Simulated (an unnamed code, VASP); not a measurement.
# Cross-check of PtS2 between VASP and the unnamed code, part 2 of 3

One calculation is typed for both programs; each brings its own data sets. How far apart do they land? The cell is taken from a series of runs on this material, whose earlier steps may have relaxed, scaled, displaced or heated it; both programs get it as it stands.

VASP 6.6.1 and the unnamed code.

So far: Starting point; the unnamed code: zone-centre phonons, PBE with D3(BJ).

## (3) VASP: zone-centre phonons, PBE with D3(BJ)

Level of this step: PBE with D3(BJ); plane waves and PAW (Pt, S) (VASP).

The same cell, functional and mesh now go to VASP, with its own data sets.

Lines of VASP's logs that name or quote its potential files are left out.

INCAR reads:

```
SYSTEM = PtS2
PREC = Accurate
ENCUT = 500
EDIFF = 1E-08
NELM = 120
ISMEAR = 0
SIGMA = 0.01
LREAL = .FALSE.
ALGO = Normal
GGA = PE
IVDW = 12
NBANDS = 28
LASPH = .TRUE.
LORBIT = 11
LWAVE = .FALSE.
LCHARG = .FALSE.
ISIF = 2
IBRION = 6
NFREE = 2
POTIM = 0.015
NSW = 1
GGA_COMPAT = .FALSE.
EFERMI = MIDGAP
NELMDL = -8
KPAR = 2
```

POSCAR reads:

```
PtS2
1.0
    3.5602063152      0.0000000000      0.0000000000
   -1.7801031576      3.0832291116      0.0000000000
    0.0000000000      0.0000000000     38.6799932800
Pt S
2 4
Direct
    0.0000000000      0.0000000000      0.2415776845
    0.0000000000      0.0000000000      0.3644203526
    0.3333333333      0.6666666667      0.2728581619
    0.6666666667      0.3333333333      0.2094874413
    0.3333333333      0.6666666667      0.3965105958
    0.6666666667      0.3333333333      0.3331398752
```

KPOINTS reads:

```
Automatic mesh
0
Gamma
9 9 1
0 0 0
```

Potentials, in the order of the species: Pt and S (PBE family, release 64).

On the command line:

```sh
mpirun -np 2 vasp_std
```

The program printed:

```text
[banner, memory and clock lines left out]
running    2 mpi-ranks, on    1 nodes
 distrk:  each k-point on    1 cores,    2 groups
 distr:  one band on    1 cores,    1 groups

 POSCAR found type information on POSCAR PtS
 POSCAR found :  2 types and       6 ions
 LDA part: xc-table for (Slater+PW92), standard interpolation
 POSCAR, INCAR and KPOINTS ok, starting setup
 FFT: planning ... GRIDC
 FFT: planning ... GRID_SOFT
 FFT: planning ... GRID
 WAVECAR not read
 entering main loop
       N       E                     dE             d eps       ncg     rms          rms(c)
DAV:   1     0.366420826044E+03    0.36642E+03   -0.15248E+04   672   0.115E+03
DAV:   2     0.135011223751E+02   -0.35292E+03   -0.34065E+03  1044   0.222E+02
DAV:   3    -0.322244408959E+02   -0.45726E+02   -0.45047E+02   832   0.904E+01
DAV:   4    -0.334501943418E+02   -0.12258E+01   -0.12152E+01   924   0.169E+01
DAV:   5    -0.334764948401E+02   -0.26300E-01   -0.26259E-01   852   0.249E+00
DAV:   6    -0.334775453809E+02   -0.10505E-02   -0.10501E-02   936   0.479E-01
DAV:   7    -0.334775813144E+02   -0.35933E-04   -0.35931E-04   892   0.819E-02
DAV:   8    -0.334775831153E+02   -0.18009E-05   -0.18007E-05   952   0.160E-02    0.251E+01
DAV:   9    -0.312787442277E+02    0.21988E+01   -0.15518E+01   728   0.312E+01    0.171E+01
DAV:  10    -0.309178730857E+02    0.36087E+00   -0.42013E+00   716   0.179E+01    0.620E+00
DAV:  11    -0.308068106580E+02    0.11106E+00   -0.32164E-01   744   0.428E+00    0.165E+00
DAV:  12    -0.307858750519E+02    0.20936E-01   -0.94508E-02   764   0.243E+00    0.402E-01
DAV:  13    -0.307868094419E+02   -0.93439E-03   -0.92063E-03   768   0.567E-01    0.428E-01
DAV:  14    -0.307873387758E+02   -0.52933E-03   -0.19996E-03   816   0.316E-01    0.289E-01
[...]
DAV:  23    -0.307871227640E+02   -0.51934E-06   -0.29487E-07   740   0.223E-03    0.187E-03
DAV:  24    -0.307871236645E+02   -0.90048E-06   -0.38573E-08   696   0.875E-04    0.518E-04
DAV:  25    -0.307871243864E+02   -0.72192E-06   -0.54569E-09   548   0.245E-04    0.169E-04
DAV:  26    -0.307871252627E+02   -0.87625E-06   -0.11828E-08   532   0.353E-04    0.704E-04
DAV:  27    -0.307871257628E+02   -0.50016E-06   -0.58944E-09   544   0.287E-04    0.265E-04
DAV:  28    -0.307871258429E+02   -0.80079E-07   -0.35834E-10   444   0.127E-04    0.316E-04
DAV:  29    -0.307871258621E+02   -0.19165E-07   -0.29725E-10   432   0.124E-04    0.677E-05
DAV:  30    -0.307871258683E+02   -0.61973E-08    0.24727E-10   416   0.574E-05
   1 F= -.32918096E+02 E0= -.32918096E+02  d E =0.000000E+00
[... from here on, the cycles between the ionic steps are left out ...]
   2 F= -.32916146E+02 E0= -.32916146E+02  d E =0.000000E+00
   8 F= -.32916173E+02 E0= -.32916173E+02  d E =0.000000E+00
   9 F= -.32917392E+02 E0= -.32917392E+02  d E =0.000000E+00
  10 F= -.32917092E+02 E0= -.32917092E+02  d E =0.000000E+00
  11 F= -.32917092E+02 E0= -.32917092E+02  d E =0.000000E+00
  12 F= -.32917509E+02 E0= -.32917509E+02  d E =0.000000E+00
 Finite differences progress:
  Degree of freedom:   6/  6
  Displacement:        1/  2
  Total:              11/ 12
 bond charge predicted
       N       E                     dE             d eps       ncg     rms          rms(c)
DAV:   1    -0.307838815698E+02    0.11119E-02   -0.95822E-01   672   0.433E+00    0.537E-01
DAV:   2    -0.307869233050E+02   -0.30417E-02   -0.37733E-02   828   0.102E+00    0.228E-01
DAV:   3    -0.307868867890E+02    0.36516E-04   -0.76413E-04   812   0.214E-01    0.123E-01
DAV:   4    -0.307868789990E+02    0.77900E-05   -0.19328E-04   768   0.135E-01    0.647E-02
DAV:   5    -0.307868696488E+02    0.93502E-05   -0.53543E-05   752   0.764E-02    0.164E-02
DAV:   6    -0.307868686210E+02    0.10278E-05   -0.78896E-06   768   0.180E-02    0.167E-02
DAV:   7    -0.307868686079E+02    0.13048E-07   -0.21047E-06   804   0.774E-03    0.778E-03
DAV:   8    -0.307868688431E+02   -0.23523E-06   -0.89236E-07   820   0.548E-03    0.264E-03
DAV:   9    -0.307868691297E+02   -0.28654E-06   -0.34065E-07   788   0.465E-03    0.962E-04
DAV:  10    -0.307868692772E+02   -0.14752E-06   -0.29905E-08   680   0.117E-03    0.578E-04
DAV:  11    -0.307868694499E+02   -0.17274E-06   -0.57645E-09   504   0.534E-04    0.334E-04
DAV:  12    -0.307868698856E+02   -0.43570E-06   -0.19062E-08   532   0.446E-04    0.286E-04
DAV:  13    -0.307868700448E+02   -0.15915E-06   -0.31002E-09   540   0.221E-04    0.235E-04
DAV:  14    -0.307868702381E+02   -0.19328E-06   -0.38224E-09   504   0.208E-04    0.737E-05
DAV:  15    -0.307868705034E+02   -0.26537E-06   -0.13864E-08   532   0.260E-04    0.121E-04
DAV:  16    -0.307868705468E+02   -0.43337E-07   -0.32325E-10   472   0.943E-05    0.868E-05
DAV:  17    -0.307868705849E+02   -0.38133E-07   -0.43688E-11   428   0.659E-05    0.186E-05
DAV:  18    -0.307868706363E+02   -0.51389E-07   -0.70790E-10   496   0.683E-05    0.222E-05
DAV:  19    -0.307868706497E+02   -0.13379E-07    0.34963E-10   448   0.324E-05    0.715E-06
DAV:  20    -0.307868706719E+02   -0.22264E-07    0.16613E-10   424   0.311E-05    0.113E-05
DAV:  21    -0.307868706759E+02   -0.39390E-08    0.38320E-10   432   0.169E-05
  13 F= -.32916294E+02 E0= -.32916294E+02  d E =0.000000E+00
 Finite differences progress:
  Degree of freedom:   6/  6
  Displacement:        2/  2
  Total:              12/ 12
```

From OUTCAR (step 3):

```text
ion  position               nearest neighbor table
   1  0.000  0.000  0.242-   3 2.39   3 2.39   3 2.39   4 2.40   4 2.40   4 2.40
   2  0.000  0.000  0.364-   6 2.39   6 2.39   6 2.39   5 2.40   5 2.40   5 2.40
   3  0.333  0.667  0.273-   1 2.39   1 2.39   1 2.39
   4  0.667  0.333  0.209-   1 2.40   1 2.40   1 2.40
   5  0.333  0.667  0.397-   2 2.40   2 2.40   2 2.40
   6  0.667  0.333  0.333-   2 2.39   2 2.39   2 2.39

  LATTYP: Found a hexagonal cell.
 ALAT       =     3.5602063152
 C/A-ratio  =    10.8645370115

 Subroutine GETGRP returns: Found 12 space group operations
 (whereof  6 operations were pure point group operations)

The static configuration has the point symmetry C_3v.
 The point group associated with its full space group is D_3d.

 Found     12 irreducible k-points:

   k-points           NKPTS =     12   k-points in BZ     NKDIM =     12   number of bands    NBANDS=     28

   dimension x,y,z NGX =    28 NGY =   28 NGZ =  288
   dimension x,y,z NGXF=    56 NGYF=   56 NGZF=  576

   ENCUT  =  500.0 eV  36.75 Ry    6.06 a.u.   6.49  6.49 70.52*2*pi/ulx,y,z

   NELECT =      44.0000    total number of electrons

 k-points in reciprocal lattice and weights: Automatic mesh
   0.00000000  0.00000000  0.00000000       0.012
   0.11111111  0.00000000  0.00000000       0.074
   0.22222222  0.00000000  0.00000000       0.074
   0.33333333  0.00000000  0.00000000       0.074
   0.44444444  0.00000000  0.00000000       0.074
   0.11111111  0.11111111  0.00000000       0.074
   0.22222222  0.11111111  0.00000000       0.148
   0.33333333  0.11111111  0.00000000       0.148
   0.44444444  0.11111111  0.00000000       0.074
   0.22222222  0.22222222  0.00000000       0.074
   0.33333333  0.22222222  0.00000000       0.148
   0.33333333  0.33333333  0.00000000       0.025

 Edisp (eV)   -2.13252

 average (electrostatic) potential at core
       1 -77.3838       2 -77.4009       3 -94.5678       4 -94.3343       5 -94.3537
       6 -94.5645

 E-fermi :  -1.9011

 k-point     1 :       0.0000    0.0000    0.0000
  band No.  band energies     occupation
    ...
     18      -3.6663      2.00000
     19      -3.6663      2.00000
     20      -3.4314      2.00000
     21      -3.4314      2.00000
     22      -2.6069      2.00000
     23      -0.2880      0.00000
     24      -0.2880      0.00000
     25       0.1864      0.00000
     26       0.1864      0.00000
     27       2.2511      0.00000
    ...

 k-point     2 :       0.1111    0.0000    0.0000
  band No.  band energies     occupation
    ...
     18      -3.5994      2.00000
     19      -3.5369      2.00000
     20      -3.3658      2.00000
     21      -3.3246      2.00000
     22      -2.3410      2.00000
     23      -0.8180      0.00000
     24      -0.5013      0.00000
     25      -0.4834      0.00000
     26       0.0323      0.00000
     27       2.6956      0.00000
    ...

 k-point     3 :       0.2222    0.0000    0.0000
  band No.  band energies     occupation
    ...
     18      -3.7052      2.00000
     19      -3.6945      2.00000
     20      -3.4346      2.00000
     21      -3.3645      2.00000
     22      -2.8465      2.00000
     23      -1.4613      0.00000
     24      -0.8247      0.00000
     25      -0.7525      0.00000
     26      -0.1681      0.00000
     27       2.9847      0.00000
    ...

 Edisp (eV)   -2.12942

  Total      -0.55107    -0.55107    -0.45849     0.00000     0.00000     0.00000
  in kB      -2.07944    -2.07944    -1.73009     0.00000     0.00000     0.00000
  external pressure =       -1.96 kB  Pullay stress =        0.00 kB

  energy-cutoff  :      500.00
[...]
-0.00000      2.05549     10.55415        -0.000000      0.000000     -0.065057
      1.78010      1.02774      8.08797         0.000000     -0.000000      0.197873
     -0.00000      2.05549     15.33703        -0.000000      0.000000     -0.041027
      1.78010      1.02774     12.88585         0.000000     -0.000000      0.038960
 -----------------------------------------------------------------------------------
    total drift:                                0.000000     -0.000000      0.000145

  FREE ENERGIE OF THE ION-ELECTRON SYSTEM (eV)
  ---------------------------------------------------
  free  energy   TOTEN  =       -32.9162940215 eV

  energy  without entropy=      -32.9162940215  energy(sigma->0) =      -32.91629402

 Eigenvectors and eigenvalues of the dynamical matrix
 ----------------------------------------------------

   1 f  =   10.167797 THz    63.886154 2PiTHz  339.161205 cm-1    42.050611 meV
             X         Y         Z           dx          dy          dz
      0.000000  0.000000  9.344223    -0.000000   -0.000000    0.214369
      0.000000  0.000000 14.095777     0.000000    0.000000   -0.214369
     -0.000000  2.055486 10.554152     0.000000    0.000000   -0.668622
      1.780103  1.027743  8.102973     0.000000    0.000000    0.083610
     -0.000000  2.055486 15.337027    -0.000000   -0.000000   -0.083610
      1.780103  1.027743 12.885848    -0.000000   -0.000000    0.668622

   2 f  =   10.034846 THz    63.050800 2PiTHz  334.726449 cm-1    41.500772 meV
             X         Y         Z           dx          dy          dz
      0.000000  0.000000  9.344223    -0.311252    0.000000   -0.000000
      0.000000  0.000000 14.095777     0.311252   -0.000000    0.000000
     -0.000000  2.055486 10.554152     0.576879   -0.000001   -0.000000
      1.780103  1.027743  8.102973     0.265202   -0.000000    0.000000
     -0.000000  2.055486 15.337027    -0.265202    0.000000    0.000000
      1.780103  1.027743 12.885848    -0.576879    0.000001   -0.000000

   3 f  =   10.034846 THz    63.050800 2PiTHz  334.726449 cm-1    41.500772 meV
             X         Y         Z           dx          dy          dz
      0.000000  0.000000  9.344223    -0.000000   -0.311252   -0.000000
      0.000000  0.000000 14.095777     0.000000    0.311252   -0.000000
     -0.000000  2.055486 10.554152     0.000001    0.576879    0.000000
      1.780103  1.027743  8.102973     0.000000    0.265202    0.000000
     -0.000000  2.055486 15.337027    -0.000000   -0.265202    0.000000
      1.780103  1.027743 12.885848    -0.000001   -0.576879   -0.000000

   4 f  =    9.895813 THz    62.177228 2PiTHz  330.088796 cm-1    40.925776 meV
             X         Y         Z           dx          dy          dz
      0.000000  0.000000  9.344223     0.000000    0.000000    0.168496
      0.000000  0.000000 14.095777    -0.000000   -0.000000    0.168496
     -0.000000  2.055486 10.554152    -0.000000   -0.000000   -0.646643
      1.780103  1.027743  8.102973    -0.000000   -0.000000    0.231217
     -0.000000  2.055486 15.337027     0.000000    0.000000    0.231217
      1.780103  1.027743 12.885848     0.000000    0.000000   -0.646643

   5 f  =    9.606715 THz    60.360772 2PiTHz  320.445527 cm-1    39.730164 meV
             X         Y         Z           dx          dy          dz
      0.000000  0.000000  9.344223    -0.000000   -0.000000   -0.261288
      0.000000  0.000000 14.095777    -0.000000   -0.000000    0.261288
     -0.000000  2.055486 10.554152     0.000000    0.000000   -0.001608
      1.780103  1.027743  8.102973     0.000000    0.000000    0.657058
     -0.000000  2.055486 15.337027     0.000000    0.000000   -0.657058
      1.780103  1.027743 12.885848    -0.000000   -0.000000    0.001608

   6 f  =    9.550802 THz    60.009461 2PiTHz  318.580476 cm-1    39.498927 meV
             X         Y         Z           dx          dy          dz
      0.000000  0.000000  9.344223     0.000000   -0.000000    0.308741
      0.000000  0.000000 14.095777     0.000000   -0.000000    0.308741
     -0.000000  2.055486 10.554152    -0.000000    0.000000   -0.141329
      1.780103  1.027743  8.102973    -0.000000    0.000000   -0.620246
     -0.000000  2.055486 15.337027     0.000000    0.000000   -0.620246
      1.780103  1.027743 12.885848    -0.000000    0.000000   -0.141329

   7 f  =    9.335057 THz    58.653896 2PiTHz  311.383998 cm-1    38.606678 meV
             X         Y         Z           dx          dy          dz
      0.000000  0.000000  9.344223     0.334913    0.000000   -0.000000
      0.000000  0.000000 14.095777     0.334913    0.000000   -0.000000
     -0.000000  2.055486 10.554152    -0.565886   -0.000001    0.000000
      1.780103  1.027743  8.102973    -0.260012   -0.000000    0.000000
     -0.000000  2.055486 15.337027    -0.260012   -0.000000   -0.000000
      1.780103  1.027743 12.885848    -0.565886   -0.000001    0.000000

   8 f  =    9.335057 THz    58.653896 2PiTHz  311.383998 cm-1    38.606678 meV
             X         Y         Z           dx          dy          dz
      0.000000  0.000000  9.344223     0.000000   -0.334913   -0.000000
      0.000000  0.000000 14.095777     0.000000   -0.334913   -0.000000
     -0.000000  2.055486 10.554152    -0.000001    0.565886    0.000000
      1.780103  1.027743  8.102973    -0.000000    0.260012    0.000000
     -0.000000  2.055486 15.337027    -0.000000    0.260012    0.000000
      1.780103  1.027743 12.885848    -0.000001    0.565886    0.000000

   9 f  =    8.637881 THz    54.273404 2PiTHz  288.128681 cm-1    35.723387 meV
             X         Y         Z           dx          dy          dz
      0.000000  0.000000  9.344223    -0.107595   -0.000000    0.000000
      0.000000  0.000000 14.095777    -0.107595   -0.000000    0.000000
     -0.000000  2.055486 10.554152    -0.343366   -0.000000    0.000000
      1.780103  1.027743  8.102973     0.608706    0.000001   -0.000000
     -0.000000  2.055486 15.337027     0.608706    0.000001    0.000000
      1.780103  1.027743 12.885848    -0.343366   -0.000000    0.000000

  10 f  =    8.637881 THz    54.273404 2PiTHz  288.128681 cm-1    35.723387 meV
             X         Y         Z           dx          dy          dz
      0.000000  0.000000  9.344223    -0.000000    0.107595   -0.000000
      0.000000  0.000000 14.095777    -0.000000    0.107595    0.000000
     -0.000000  2.055486 10.554152    -0.000000    0.343366    0.000000
      1.780103  1.027743  8.102973     0.000001   -0.608706    0.000000
     -0.000000  2.055486 15.337027     0.000001   -0.608706   -0.000000
      1.780103  1.027743 12.885848    -0.000000    0.343366    0.000000

  11 f  =    8.584777 THz    53.939746 2PiTHz  286.357347 cm-1    35.503770 meV
             X         Y         Z           dx          dy          dz
      0.000000  0.000000  9.344223     0.112612    0.000000   -0.000000
      0.000000  0.000000 14.095777    -0.112612   -0.000000   -0.000000
     -0.000000  2.055486 10.554152     0.340831    0.000000    0.000000
      1.780103  1.027743  8.102973    -0.609223   -0.000000   -0.000000
     -0.000000  2.055486 15.337027     0.609223    0.000000    0.000000
      1.780103  1.027743 12.885848    -0.340831   -0.000000    0.000000

  12 f  =    8.584777 THz    53.939746 2PiTHz  286.357347 cm-1    35.503770 meV
             X         Y         Z           dx          dy          dz
      0.000000  0.000000  9.344223     0.000000   -0.112612    0.000000
      0.000000  0.000000 14.095777    -0.000000    0.112612    0.000000
     -0.000000  2.055486 10.554152     0.000000   -0.340831    0.000000
      1.780103  1.027743  8.102973    -0.000000    0.609223    0.000000
     -0.000000  2.055486 15.337027     0.000000   -0.609223   -0.000000
      1.780103  1.027743 12.885848    -0.000000    0.340831    0.000000

  13 f  =    1.014698 THz     6.375537 2PiTHz   33.846690 cm-1     4.196453 meV
             X         Y         Z           dx          dy          dz
      0.000000  0.000000  9.344223     0.624853    0.000020    0.000000
      0.000000  0.000000 14.095777    -0.624853   -0.000020   -0.000000
     -0.000000  2.055486 10.554152     0.225931    0.000007    0.000000
      1.780103  1.027743  8.102973     0.241898    0.000008    0.000000
     -0.000000  2.055486 15.337027    -0.241898   -0.000008   -0.000000
      1.780103  1.027743 12.885848    -0.225931   -0.000007   -0.000000
    [... 42 further lines ...]
      1.780103  1.027743  8.102973    -0.000000    0.000000   -0.248664
     -0.000000  2.055486 15.337027    -0.000000    0.000000   -0.248664
      1.780103  1.027743 12.885848    -0.000000    0.000000   -0.248754

 ELASTIC MODULI CONTR FROM IONIC RELAXATION (kBar)
 Direction    XX          YY          ZZ          XY          YZ          ZX
 --------------------------------------------------------------------------------
 XX        -263.7768   -126.5997   -241.3567     -0.0000    129.9968      0.0000
 YY        -126.5997   -263.7768   -241.3567     -0.0000   -129.9968      0.0000
 ZZ        -241.3567   -241.3567   -298.6963     -0.0000      0.0000      0.0000
 XY          -0.0000     -0.0000     -0.0000    -68.5885      0.0000    129.9970
 YZ         129.9968   -129.9968      0.0000      0.0000   -246.7659     -0.0000
 ZX           0.0000      0.0000      0.0000    129.9970     -0.0000   -246.7669
 --------------------------------------------------------------------------------

 total charge
# of ion       s       p       d       tot
------------------------------------------
    1        0.692   0.774   7.971   9.437
    2        0.692   0.774   7.971   9.437
    3        1.365   2.266   0.000   3.631
    4        1.360   2.276   0.000   3.635
    5        1.360   2.276   0.000   3.635
    6        1.365   2.266   0.000   3.631
--------------------------------------------------
tot          6.834  10.631  15.942  33.407

[... 3 further parts left out ...]
```

CONTCAR:

```
PtS2
   1.00000000000000
     3.5602063151999999    0.0000000000000000    0.0000000000000000
    -1.7801031575999999    3.0832291116000001    0.0000000000000000
     0.0000000000000000    0.0000000000000000   38.6799932799999979
  Pt              S
     2     4
Direct
     0.0000000000000000    0.0000000000000000    0.2415776845000011
     0.0000000000000000    0.0000000000000000    0.3644203525999998
     0.3333333332999970    0.6666666667000030    0.2728581618999968
     0.6666666667000030    0.3333333332999970    0.2090996439213532
     0.3333333332999970    0.6666666667000030    0.3965105958000024
     0.6666666667000030    0.3333333332999970    0.3331398751999970
```

Levels, forces or a CONTCAR printed for this step are those of its last displaced cell, not of the structure at rest.

(Continued in part 3 of 3.)

[Lines on the potential files, build, host, timing and source positions are cut from VASP's logs without a mark.]

[Logs are printed without paths, hosts, clocks, repeated set-up lines and the standing remarks that a program may print on its own settings, such as how far it seeks lower states.]

[Hosts, paths, dates, database ids (printed as entryN), source tags and the programs' standing remarks are cut or masked in the printed files.]

[VASP runs that did not converge can be left out without a line of their own.]
